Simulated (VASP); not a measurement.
Given:

```
CELL_PARAMETERS angstrom
      0.00000     2.74000     2.74000
      2.74000     0.00000     2.74000
      2.74000     2.74000     0.00000
ATOMIC_POSITIONS crystal
  Yb 0.00000 0.00000 0.00000
```

Computed with PW91 GGA, VASP's PBE PAW potentials (set 64) (plane waves; VASP). Run with 520 eV cut-off, 10×10×10 Γ-centred mesh, first-order Methfessel-Paxton smearing of 0.10 eV, potentials Yb_2.

The filled 4f shell of divalent Yb is frozen in the core of the potential, so the 4f levels and their part in bonding are missing. Energy and stress use the plane-wave basis of the starting cell.

Question: The ions, cell shape and volume are relaxed. Predict the relaxed structure.

Answer: 
```
CELL_PARAMETERS angstrom
      0.00000     2.70051     2.70051
      2.70051     0.00000     2.70051
      2.70051     2.70051     0.00000
ATOMIC_POSITIONS crystal
  Yb 0.00000 0.00000 0.00000
```
Space group Fm-3m (225), at a tolerance of 0.03 Å.

Question: How do energy and volume change from the first to the last step?

Answer: The energy (σ→0) changes by -3.6 meV/atom and the volume by -4.3 %, in 4 ionic steps.

The compound is Yb in the fcc structure. This run relaxes it. Symmetry was kept, so distortions that lower it aren't found.
